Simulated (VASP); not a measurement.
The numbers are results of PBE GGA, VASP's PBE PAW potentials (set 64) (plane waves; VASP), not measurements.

VASP input:

INCAR:
```
SYSTEM = K2S
PREC = Accurate
ENCUT = 520
EDIFF = 1E-6
NELM = 100
ALGO = Normal
LREAL = .FALSE.
LASPH = .TRUE.
ISMEAR = 0
SIGMA = 0.05
GGA = PE
LWAVE = .FALSE.
LCHARG = .TRUE.
```

### KPOINTS
```
kpoints
0
gamma
  5 5 5
```

File POSCAR:
```
K2S
1
    0.0000000000     3.7287774330     3.7287774330
    3.7287774330     0.0000000000     3.7287774330
    3.7287774330     3.7287774330    -0.0000000000
K S
2 1
Direct
  0.2500000000   0.2500000000   0.2500000000
  0.7500000000   0.7500000000   0.7500000000
  0.0000000000   1.0000000000   1.0000000000
```

POTCAR, in this order: K_sv S (PBE.64 set). Program: vasp_std.

What VASP printed:

**OSZICAR**
```
       N       E                     dE             d eps       ncg     rms          rms(c)
DAV:   1     0.148917296780E+03    0.14892E+03   -0.11032E+04   320   0.128E+03
DAV:   2     0.107202789448E+01   -0.14785E+03   -0.14472E+03   368   0.334E+02
DAV:   3    -0.105737801079E+02   -0.11646E+02   -0.11629E+02   584   0.737E+01
DAV:   4    -0.108599034522E+02   -0.28612E+00   -0.28604E+00   464   0.110E+01
DAV:   5    -0.108721522870E+02   -0.12249E-01   -0.12249E-01   520   0.134E+00    0.516E+00
DAV:   6    -0.948338413908E+01    0.13888E+01   -0.42434E+00   376   0.866E+00    0.454E+00
DAV:   7    -0.940319641635E+01    0.80188E-01   -0.11125E+00   408   0.385E+00    0.359E+00
DAV:   8    -0.942025872401E+01   -0.17062E-01   -0.23503E-01   336   0.209E+00    0.542E-01
DAV:   9    -0.941494342327E+01    0.53153E-02   -0.69399E-02   424   0.917E-01    0.519E-01
DAV:  10    -0.942036127276E+01   -0.54178E-02   -0.83428E-03   336   0.418E-01    0.892E-02
DAV:  11    -0.942052927336E+01   -0.16800E-03   -0.27647E-03   440   0.186E-01    0.351E-02
DAV:  12    -0.942080247751E+01   -0.27320E-03   -0.10561E-03   360   0.121E-01    0.504E-02
DAV:  13    -0.942079059721E+01    0.11880E-04   -0.99501E-05   456   0.346E-02    0.201E-02
DAV:  14    -0.942078863516E+01    0.19621E-05   -0.21066E-05   304   0.157E-02    0.658E-03
DAV:  15    -0.942078843741E+01    0.19775E-06   -0.80223E-07   344   0.548E-03
   1 F= -.94207884E+01 E0= -.94207884E+01  d E =-.427043E-13
```

File OUTCAR:
```
------------------------ aborting loop because EDIFF is reached ----------------------------------------
  FORCE on cell =-STRESS in cart. coord.  units (eV):
  Direction    XX          YY          ZZ          XY          YZ          ZX
  --------------------------------------------------------------------------------------
  Total        0.0462270      0.0462270      0.0462270     -0.0000000      0.0000000     -0.0000000
  in kB        0.7142937      0.7142937      0.7142937     -0.0000000      0.0000000     -0.0000000
  external PRESSURE =       0.7142937 kB  Pullay stress =       0.0000000 kB
  volume of cell :      103.69
      direct lattice vectors                 reciprocal lattice vectors
     0.000000000  3.728777433  3.728777433    -0.134092208  0.134092208  0.134092208
     3.728777433  0.000000000  3.728777433     0.134092208 -0.134092208  0.134092208
     3.728777433  3.728777433  0.000000000     0.134092208  0.134092208 -0.134092208
  FREE ENERGIE OF THE ION-ELECTRON SYSTEM (eV)
  ---------------------------------------------------
  free  energy   TOTEN  =        -9.4207884374 eV

  energy  without entropy=       -9.4207884374  energy(sigma->0) =       -9.42078844
```
(Selected blocks of OUTCAR.)

The compound is K2S in the antifluorite structure. It was relaxed first.
